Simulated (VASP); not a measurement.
Given:

```
SnO
1.0
    3.86779     0.00000     0.01934
    0.00000     3.86779     0.00000
    0.02526     0.00000     5.05264
Sn O
2 2
Direct
  0.50000   0.00000   0.76982
  0.00000   0.50000   0.23018
  0.50000   0.50000   0.00000
  0.00000   0.00000   0.00000
```

Computed with PBE GGA, VASP's PBE PAW potentials (set 64) (plane waves; VASP). Settings: 600 eV cut-off, 6×6×4 Γ-centred mesh, Gaussian smearing of 0.050 eV, potentials Sn_d O.

Without a dispersion term in the relaxation, distances and binding between the weakly bound layers, chains or molecules are unreliable, and so is what depends on them.

### Question
Give the force on each atom (eV/Å).

### Answer

```json
[
 {"atom": "Sn1", "Fx": "0.052", "Fy": "0.000", "Fz": "-0.001"},
 {"atom": "Sn2", "Fx": "-0.052", "Fy": "0.000", "Fz": "0.001"},
 {"atom": "O3", "Fx": "0.026", "Fy": "0.000", "Fz": "-0.001"},
 {"atom": "O4", "Fx": "-0.026", "Fy": "0.000", "Fz": "0.001"}
]
```

### Question
Give the stress tensor in GPa (positive for a compressed cell).

### Answer

```
-0.02   0.00  -0.42
 0.00  -0.03   0.00
-0.42   0.00  -0.07
```
The pressure is its mean diagonal, -0.04 GPa.

The compound is SnO in the litharge structure. This cell was strained or had an atom moved on purpose.
